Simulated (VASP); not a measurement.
# The low-index faces of Tl, part 3 of 4

How do surface energy, work function and relaxation of Tl depend on the face?

VASP 6.6.1; r2SCAN; plane waves and PAW (Tl).

So far. Step 3 (The bulk reference, job self-consistent run, k-mesh …): The run ends at a pressure of -0.04 GPa. Step 4 (Relaxing the slab, 8 atoms, face Tl(0001)): The run ended after 9 ionic steps, 0.015 eV below its first step, once the forces on the free atoms met EDIFFG = -0.03.

## Step 5: Potential and states of the slab, 8 atoms, face Tl(0001)

A static run writes the electrostatic potential without exchange and correlation (LVHAR), which is flat in the vacuum and gives the level to count from. The dipole correction cancels the field that unlike faces would set up across the vacuum.

Contents of INCAR:

```
SYSTEM = Tl
PREC = Normal
ENCUT = 320
EDIFF = 1E-06
NELM = 120
ISMEAR = 1
SIGMA = 0.15
LREAL = .FALSE.
ALGO = Normal
METAGGA = R2SCAN
LASPH = .TRUE.
NBANDS = 20
LORBIT = 11
LWAVE = .FALSE.
LCHARG = .TRUE.
KPAR = 4
IDIPOL = 3
LDIPOL = .TRUE.
DIPOL = 0.5 0.5 0.5
LVHAR = .TRUE.
LVACPOTAV = .TRUE.
NEDOS = 1500
```

Contents of POSCAR:

```
Tl
1.0
    3.5473926875      0.0000000000      0.0000000000
    1.7736963438      3.0721321846      0.0000000000
    0.0000000000      0.0000000000     34.0498885902
Tl
8
Direct
    0.6666666700      0.6666666700      0.2212370707
    0.0000000000      0.0000000000      0.3015682353
    0.6666666700      0.6666666700      0.3785696380
    0.0000000000      0.0000000000      0.4589423733
    0.6666666700      0.6666666700      0.5410576267
    0.0000000000      0.0000000000      0.6214303620
    0.6666666700      0.6666666700      0.6984317647
    0.0000000000      0.0000000000      0.7787629293
```

Contents of KPOINTS:

```
Automatic mesh
0
Gamma
12 12 1
0 0 0
```

PAW data sets: Tl (PBE family, release 64).

On the command line:

```sh
$ mpirun -np 4 vasp_std
```

The program printed:

```text
[... set-up lines as in an earlier step ...]
 entering main loop
       N       E                     dE             d eps       ncg     rms          rms(c)
DAV:   1    -0.256270761207E+03   -0.25627E+03   -0.46519E+03   760   0.585E+02
DAV:   2    -0.404589248107E+03   -0.14832E+03   -0.14227E+03  1048   0.128E+02
DAV:   3    -0.423239860311E+03   -0.18651E+02   -0.18369E+02   880   0.521E+01
DAV:   4    -0.423905031121E+03   -0.66517E+00   -0.66230E+00  1012   0.118E+01
DAV:   5    -0.423927620684E+03   -0.22590E-01   -0.22585E-01  1160   0.227E+00    0.119E+00
DAV:   6    -0.425781266084E+03   -0.18536E+01   -0.65650E+00  1124   0.723E+00    0.163E+00
DAV:   7    -0.425285020639E+03    0.49625E+00   -0.53794E+00  1144   0.621E+00    0.615E-01
DAV:   8    -0.425296372496E+03   -0.11352E-01   -0.46935E-01  1044   0.254E+00    0.350E-01
DAV:   9    -0.425290326621E+03    0.60459E-02   -0.10134E-01   956   0.135E+00    0.114E-01
DAV:  10    -0.425292194782E+03   -0.18682E-02   -0.12525E-02   944   0.530E-01    0.734E-02
DAV:  11    -0.425293582950E+03   -0.13882E-02   -0.35540E-03   964   0.244E-01    0.436E-02
DAV:  12    -0.425293882636E+03   -0.29969E-03   -0.11168E-03   904   0.131E-01    0.233E-02
DAV:  13    -0.425294513552E+03   -0.63092E-03   -0.63646E-04   924   0.932E-02    0.126E-02
DAV:  14    -0.425294902395E+03   -0.38884E-03   -0.24478E-04   872   0.577E-02    0.666E-03
DAV:  15    -0.425295050132E+03   -0.14774E-03   -0.59361E-05   904   0.325E-02    0.436E-03
DAV:  16    -0.425295184704E+03   -0.13457E-03   -0.64933E-05   792   0.302E-02    0.221E-03
DAV:  17    -0.425295256447E+03   -0.71743E-04   -0.22101E-05   808   0.159E-02    0.152E-03
DAV:  18    -0.425295318785E+03   -0.62338E-04   -0.92920E-06   660   0.137E-02    0.102E-03
DAV:  19    -0.425295339944E+03   -0.21159E-04   -0.45629E-06   692   0.916E-03    0.406E-04
DAV:  20    -0.425295348208E+03   -0.82637E-05   -0.13592E-06   640   0.573E-03    0.123E-04
DAV:  21    -0.425295348588E+03   -0.38076E-06   -0.13096E-07   648   0.281E-03
 -----------------------------------------------------------------------------
|                                                                             |
|           W    W    AA    RRRRR   N    N  II  N    N   GGGG   !!!           |
|           W    W   A  A   R    R  NN   N  II  NN   N  G    G  !!!           |
|           W    W  A    A  R    R  N N  N  II  N N  N  G       !!!           |
|           W WW W  AAAAAA  RRRRR   N  N N  II  N  N N  G  GGG   !            |
|           WW  WW  A    A  R   R   N   NN  II  N   NN  G    G                |
|           W    W  A    A  R    R  N    N  II  N    N   GGGG   !!!           |
|                                                                             |
|     Did not find any points to average over, which means that no vacuum     |
|     field-free region was found. Please increase the size of  your cell     |
|     in the dimension of the dipole correction to obtain accurate            |
|     workfunction values.                                                    |
|                                                                             |
 -----------------------------------------------------------------------------

   1 F= -.42529535E+03 E0= -.42529382E+03  d E =-.459077E-02
```

Run time: 49 s. Hardware: 4 MPI ranks of Intel Xeon 6975P-C (Granite Rapids), shared host; peak memory 0.88 GiB.

Parts of OUTCAR (step 5):

```text
   NELECT =      24.0000    total number of electrons

 dipolmoment           0.000000      0.000000      0.000000 electrons x Angstroem

 E-fermi :   1.4565

 k-point     1 :       0.0000    0.0000    0.0000
  band No.  band energies     occupation
    ...
      6      -6.0449      2.00000
      7      -4.9268      2.00000
      8      -4.0881      2.00000
      9      -0.8352      2.00000
     10       0.1758      2.00000
     11       1.6900     -0.05016
     12       3.1641     -0.00000
     13       4.4459     -0.00000
     14       5.2957      0.00000
     15       5.3446      0.00000
    ...

  Total       -0.8744453     -0.8744453     -0.5021363     -0.0000000      0.0000000     -0.0000000
  in kB       -3.7755338     -3.7755338     -2.1680402     -0.0000000      0.0000000     -0.0000000
  external PRESSURE =      -3.2397026 kB  Pullay stress =       0.0000000 kB

 POSITION                                       TOTAL-FORCE (eV/Angst)
 -----------------------------------------------------------------------------------
      3.54739      2.04809      7.53310        -0.000000     -0.000000      0.028954
      0.00000      0.00000     10.26836         0.000000      0.000000     -0.011078
      3.54739      2.04809     12.89025        -0.000000     -0.000000      0.000827
      0.00000      0.00000     15.62694         0.000000      0.000000      0.026584
      3.54739      2.04809     18.42295        -0.000000     -0.000000     -0.026584
      0.00000      0.00000     21.15963         0.000000     -0.000000     -0.000827
      3.54739      2.04809     23.78152        -0.000000     -0.000000      0.011078
      0.00000      0.00000     26.51679         0.000000      0.000000     -0.028954
 -----------------------------------------------------------------------------------
    total drift:                               -0.000003     -0.000002     -0.000001

  FREE ENERGIE OF THE ION-ELECTRON SYSTEM (eV)
  ---------------------------------------------------
  free  energy   TOTEN  =      -425.2953485883 eV

  energy  without entropy=     -425.2907578231  energy(sigma->0) =     -425.29381833

 vacuum level on the upper side and lower side of the slab         5.043         5.043

[... 8 parts as in an earlier step ...]

[... 9 further parts left out ...]
```

This step gave:

* electronic steps: 21
* Fermi energy: 1.456 eV
* dipole moment: 0, 0, 0 e·Å
* vacuum levels: 5.043, 5.043 eV
* work functions of the upper and lower face: 3.587, 3.587 eV

The planar average of the electrostatic potential oscillates, so the rows of the table below give means over windows of 2.72 Å about each position, cut where the curve ends. Its maxima inside the range that stand out by 2 % of the span (Å: eV): 8.9: 1.28, 11.6: 1.01, 14.3: 1.44, 17.0: 1.65, 19.7: 1.44, 22.5: 1.01, 25.2: 1.28. Its minima: 7.5: -9.26, 10.2: -9.21, 12.9: -9.23, 15.7: -9.19, 18.4: -9.19, 21.1: -9.23, 23.8: -9.21, 26.6: -9.26.

Zero at the Fermi level. Planar average of the electrostatic potential against height; means over each step:

```
height (Å)  planar average of the electrostatic potential (eV)
      1.36                                                3.59
      4.08                                                3.55
      6.80                                               -3.05
      9.52                                               -4.28
     12.24                                               -4.54
     14.96                                               -4.21
     17.68                                               -4.04
     20.40                                               -4.22
     23.12                                               -4.54
     25.84                                               -4.31
     28.56                                                2.36
     31.28                                                3.59
```

Density of states in the PAW spheres, an atom over height of the layer and energy from the Fermi level.

Ten even steps from '_' (-0.001 states/eV) to '@' (0.702 states/eV), each cell a mean:
```
====::----::====
****++====++****
==++==++++==++==
****************
--++++++++++++--
::----::::----::
....::::::::....
________________
________________
________________
________________
____........____
--**##++++##**--
%%@@%%@@@@%%@@%%
##++**++++**++##
**====++++====**
**++++++++++++**
====--====--====
++==++====++==++
----::====::----
==------------==
::::::----::::::
```
Columns: height of the layer (Å) from 7.5 to 26.5; rows upwards: energy from the Fermi level (eV) from -7.9 to 0.5.

Valence density in the ca plane at fractional y = 0.000, with atoms of Tl within 0.2 Å of it. It is the smooth field of the valence electrons, not physical close to the nuclei.

Ten even steps from '0' (0.00 e/Å³) to '9' (0.17 e/Å³), each cell a mean:
```
44797433333479843698544433478645995200000000
88986445554458988997555554468889974100000000
99864457876446799865567875446899742100000000
55443468997544455544579987544555421000000000
44433479997533444444579997533444321000000000
77644468887544677654578886445677531000000000
99975446665457999986556665457999963100000000
66897434444469966897544444468767984100000000
32697433333479732598543333478524895200000000
```
Columns run along c (16.0 Å, from fractional 0.46 to 0.93 of the cell), rows up along a (3.5 Å). Atoms in or near the plane, at fractional coordinates: Tl at (0.46, 0.00), Tl at (0.62, 0.00), Tl at (0.78, 0.00).

The map of layer states is cut here 0.5 eV above the Fermi level, so it leaves out the states above that.

The vacuum level lies 3.59 eV above the Fermi level at the upper face; both faces agree, as the slab has next to no dipole.

The program found no field-free point at its default tolerance, but its printed level agrees with the flat part of the planar average.

On this mesh the fine structure of the density of states is sampling noise, and high empty states may be cut by the number of bands.

## Step 6: Surface relaxation, 12 atoms, face Tl(10-10)

System of this step: Tl(10-10). The cell holds 12 atoms: 12 Tl. Cell: a = 3.547 Å, b = 5.443 Å, c = 31.385 Å, α = 90.0°, β = 90.0°, γ = 90.0°. It derives from Tl. 12 layers of hcp Tl, cut at this functional's lattice. Vacuum lies along c.

Contents of INCAR:

```
SYSTEM = Tl
PREC = Normal
ENCUT = 320
EDIFF = 1E-05
NELM = 120
ISMEAR = 1
SIGMA = 0.15
LREAL = .FALSE.
ALGO = Normal
METAGGA = R2SCAN
LASPH = .TRUE.
NBANDS = 30
LORBIT = 11
LWAVE = .FALSE.
LCHARG = .FALSE.
KPAR = 4
IBRION = 2
NSW = 40
ISIF = 2
EDIFFG = -0.03
POTIM = 0.4
MAXMIX = 40
```

Contents of POSCAR:

```
Tl
1.0
    3.5473926875      0.0000000000      0.0000000000
    0.0000000000      5.4428253115      0.0000000000
    0.0000000000      0.0000000000     31.3847049844
Tl
12
Direct
    0.0000000000      0.0000000000      0.2389699100
    0.5000000000      0.0000000000      0.3368561900
    0.5000000000      0.5000000000      0.2715986700
    0.0000000000      0.0000000000      0.4347424800
    0.0000000000      0.5000000000      0.3694849500
    0.5000000000      0.0000000000      0.5326287600
    0.5000000000      0.5000000000      0.4673712400
    0.0000000000      0.0000000000      0.6305150500
    0.0000000000      0.5000000000      0.5652575200
    0.5000000000      0.0000000000      0.7284013300
    0.5000000000      0.5000000000      0.6631438100
    0.0000000000      0.5000000000      0.7610300900
```

Contents of KPOINTS:

```
Automatic mesh
0
Gamma
9 6 1
0 0 0
```

On the command line:

```sh
$ mpirun -np 4 vasp_std
```

The program printed:

```text
[banner, memory and clock lines left out]
running    4 mpi-ranks, on    1 nodes
 distrk:  each k-point on    1 cores,    4 groups
 distr:  one band on    1 cores,    1 groups

 POSCAR found type information on POSCAR Tl
 POSCAR found :  1 types and      12 ions
 [... a notice as in an earlier step ...]

 LDA part: xc-table for (None), standard interpolation
 POSCAR, INCAR and KPOINTS ok, starting setup
 FFT: planning ... GRIDC
 FFT: planning ... GRID_SOFT
 FFT: planning ... GRID
 WAVECAR not read
 entering main loop
       N       E                     dE             d eps       ncg     rms          rms(c)
DAV:   1    -0.377772903933E+03   -0.37777E+03   -0.68174E+03  1200   0.585E+02
DAV:   2    -0.602149300557E+03   -0.22438E+03   -0.21171E+03  1630   0.127E+02
DAV:   3    -0.634506627623E+03   -0.32357E+02   -0.31657E+02  1436   0.557E+01
DAV:   4    -0.635933141703E+03   -0.14265E+01   -0.14137E+01  1590   0.137E+01
DAV:   5    -0.635983298663E+03   -0.50157E-01   -0.50119E-01  1704   0.271E+00    0.140E+00
DAV:   6    -0.638171658053E+03   -0.21884E+01   -0.18015E+00  1716   0.590E+00    0.134E+00
DAV:   7    -0.637952289930E+03    0.21937E+00   -0.11193E+00  1694   0.443E+00    0.676E-01
DAV:   8    -0.637939580483E+03    0.12709E-01   -0.22715E-01  1592   0.217E+00    0.292E-01
DAV:   9    -0.637937551564E+03    0.20289E-02   -0.56046E-02  1468   0.102E+00    0.131E-01
DAV:  10    -0.637940022311E+03   -0.24707E-02   -0.12683E-02  1578   0.414E-01    0.775E-02
DAV:  11    -0.637942427260E+03   -0.24049E-02   -0.30509E-03  1390   0.221E-01    0.393E-02
DAV:  12    -0.637942864638E+03   -0.43738E-03   -0.50624E-04  1462   0.911E-02    0.255E-02
DAV:  13    -0.637944414783E+03   -0.15501E-02   -0.14159E-03  1284   0.105E-01    0.114E-02
DAV:  14    -0.637944552002E+03   -0.13722E-03   -0.73360E-05  1502   0.329E-02    0.887E-03
DAV:  15    -0.637944856627E+03   -0.30463E-03   -0.74473E-05  1192   0.327E-02    0.482E-03
DAV:  16    -0.637945001701E+03   -0.14507E-03   -0.64115E-05  1174   0.232E-02    0.435E-03
DAV:  17    -0.637945127152E+03   -0.12545E-03   -0.50786E-05  1138   0.212E-02    0.262E-03
DAV:  18    -0.637945170261E+03   -0.43109E-04   -0.61024E-06  1010   0.128E-02    0.134E-03
DAV:  19    -0.637945246190E+03   -0.75929E-04   -0.13950E-05  1038   0.126E-02    0.667E-04
DAV:  20    -0.637945253853E+03   -0.76631E-05   -0.11795E-06  1020   0.536E-03
   1 F= -.63794525E+03 E0= -.63794810E+03  d E =-.637945E+03
 curvature:   0.00 expect dE= 0.000E+00 dE for cont linesearch  0.000E+00
 trial: gam= 0.00000 g(F)=  0.707E-03 g(S)=  0.000E+00 ort = 0.000E+00 (trialstep = 0.100E+01)
 search vector abs. value=  0.707E-03
 bond charge predicted
       N       E                     dE             d eps       ncg     rms          rms(c)
DAV:   1    -0.637945886649E+03   -0.64046E-03   -0.31888E-03  1278   0.202E-01    0.764E-03
DAV:   2    -0.637945934459E+03   -0.47811E-04   -0.33466E-04  1416   0.593E-02    0.286E-03
DAV:   3    -0.637945935058E+03   -0.59850E-06   -0.14756E-05  1060   0.167E-02
   2 F= -.63794594E+03 E0= -.63794877E+03  d E =-.681204E-03
[...]
3 F= -.63794760E+03 E0= -.63795038E+03  d E =-.234214E-02
 curvature:  -2.81 expect dE=-0.827E-03 dE for cont linesearch -0.812E-03
 ZBRENT: increasing intervall
 opt :  10.0000  next Energy=  -637.949165 (dE=-0.391E-02)
 bond charge predicted
       N       E                     dE             d eps       ncg     rms          rms(c)
DAV:   1    -0.637947444020E+03    0.15183E-03   -0.11488E-01  1242   0.121E+00    0.457E-02
DAV:   2    -0.637949113725E+03   -0.16697E-02   -0.11891E-02  1494   0.355E-01    0.476E-03
DAV:   3    -0.637949180240E+03   -0.66515E-04   -0.55560E-04  1632   0.889E-02    0.311E-03
DAV:   4    -0.637949180723E+03   -0.48300E-06   -0.78676E-06  1080   0.114E-02
   4 F= -.63794918E+03 E0= -.63795184E+03  d E =-.392687E-02
 curvature:  -5.43 expect dE=-0.204E-03 dE for cont linesearch -0.235E-04
 trial: gam=-0.02500 g(F)=  0.377E-04 g(S)=  0.000E+00 ort = 0.553E-04 (trialstep = 0.280E+01)
 search vector abs. value=  0.353E-04
 reached required accuracy - stopping structural energy minimisation
```

Elapsed: 2.6 min, on 4 MPI ranks; peak memory 1.3 GiB.

OUTCAR, selected parts (step 6):

```text
   k-points           NKPTS =     20   k-points in BZ     NKDIM =     20   number of bands    NBANDS=     30

   ENCUT  =  320.0 eV  23.52 Ry    4.85 a.u.   5.17  7.94 45.78*2*pi/ulx,y,z

   NELECT =      36.0000    total number of electrons

 E-fermi :   0.9925

 k-point     1 :       0.0000    0.0000    0.0000
  band No.  band energies     occupation
    ...
     14      -1.1243      2.00000
     15      -0.5337      2.00000
     16       0.2885      2.00000
     17       0.4397      2.00000
     18       0.4788      2.00001
     19       1.1157      0.00929
     20       1.2519     -0.03454
     21       2.1064     -0.00000
     22       2.1214     -0.00000
     23       2.7118     -0.00000
    ...

  Total       -2.7139400     -0.4170813     -0.1152477      0.0000000      0.0000000      0.0000000
  in kB       -7.1756146     -1.1027565     -0.3047132      0.0000000      0.0000000      0.0000000
  external PRESSURE =      -2.8610281 kB  Pullay stress =       0.0000000 kB

 POSITION                                       TOTAL-FORCE (eV/Angst)
 -----------------------------------------------------------------------------------
      0.00000      0.00000      7.51390         0.000000      0.000000     -0.001549
      1.77370      0.00000     10.54200         0.000000      0.000000     -0.001619
      1.77370      2.72141      8.53127         0.000000      0.000000      0.006153
      0.00000      0.00000     13.64040         0.000000      0.000000     -0.015964
      0.00000      2.72141     11.61016         0.000000      0.000000      0.010256
      1.77370      0.00000     16.71642         0.000000      0.000000     -0.009214
      1.77370      2.72141     14.66828         0.000000      0.000000      0.009214
      0.00000      0.00000     19.77455         0.000000      0.000000     -0.010256
      0.00000      2.72141     17.74431         0.000000      0.000000      0.015964
      1.77370      0.00000     22.85343         0.000000      0.000000     -0.006153
      1.77370      2.72141     20.84270         0.000000      0.000000      0.001619
      0.00000      2.72141     23.87081         0.000000      0.000000      0.001549
 -----------------------------------------------------------------------------------
    total drift:                                0.000000      0.000000     -0.000000

  FREE ENERGIE OF THE ION-ELECTRON SYSTEM (eV)
  ---------------------------------------------------
  free  energy   TOTEN  =      -637.9491807231 eV

  energy  without entropy=     -637.9571470895  energy(sigma->0) =     -637.95183618

[... 1 part as in an earlier step ...]

[... 15 further parts left out ...]
```

The run keeps the 8 symmetry operations of its start, so it cannot find a distortion of lower symmetry.

Relaxation path:

```
step  energy less that of the first step (eV)  largest force (eV/Å)
   1                                   0.0000                0.0781
   2                                  -0.0007                0.0706
   3                                  -0.0023                0.0481
   4                                  -0.0039                0.0160
```

The atoms that moved most (Å):

```
atom     dx     dy      dz  length
 Tl2  0.000  0.000  -0.030   0.030
Tl11  0.000  0.000   0.030   0.030
 Tl5  0.000  0.000   0.014   0.014
 Tl8  0.000  0.000  -0.014   0.014
Tl12  0.000  0.000  -0.014   0.014
 Tl1  0.000  0.000   0.014   0.014
 Tl3  0.000  0.000   0.007   0.007
Tl10  0.000  0.000  -0.007   0.007
```

Final coordinates:

```cif
data_structure
_symmetry_space_group_name_H-M 'P 1'
_symmetry_Int_Tables_number 1
_cell_length_a 3.5474
_cell_length_b 5.4428
_cell_length_c 31.3847
_cell_angle_alpha 90.000
_cell_angle_beta 90.000
_cell_angle_gamma 90.000
_cell_volume 605.97
loop_
_atom_site_label
_atom_site_type_symbol
_atom_site_fract_x
_atom_site_fract_y
_atom_site_fract_z
_atom_site_occupancy
Tl1 Tl 0.00000 0.00000 0.23941 1
Tl2 Tl 0.50000 0.00000 0.33590 1
Tl3 Tl 0.50000 0.50000 0.27183 1
Tl4 Tl 0.00000 0.00000 0.43462 1
Tl5 Tl 0.00000 0.50000 0.36993 1
Tl6 Tl 0.50000 0.00000 0.53263 1
Tl7 Tl 0.50000 0.50000 0.46737 1
Tl8 Tl 0.00000 0.00000 0.63007 1
Tl9 Tl 0.00000 0.50000 0.56538 1
Tl10 Tl 0.50000 0.00000 0.72817 1
Tl11 Tl 0.50000 0.50000 0.66410 1
Tl12 Tl 0.00000 0.50000 0.76059 1
```

This step gave:

```
electronic steps        : 31
electrons               : 36
free energy (TOTEN)     : -637.9492 eV
energy at zero smearing : -637.9518 eV
Fermi energy            : 0.9925 eV
```

The run ended after 4 ionic steps, 0.004 eV below its first step, once the forces on the free atoms met EDIFFG = -0.03.

(Continued in part 4 of 4.)

[Lines on the potential files, build, host, timing and source positions are cut from VASP's logs without a mark.]

[Logs are printed without paths, hosts, clocks, repeated set-up lines and the standing remarks that a program may print on its own settings, such as how far it seeks lower states.]

[Hosts, paths, dates, database ids (printed as entryN), source tags and the programs' standing remarks are cut or masked in the printed files.]

[Runs that stopped without an error message from VASP are left out.]

[In band tables of VASP the shares of atoms and orbitals are scaled to a sum of 1 inside the atoms' spheres.]
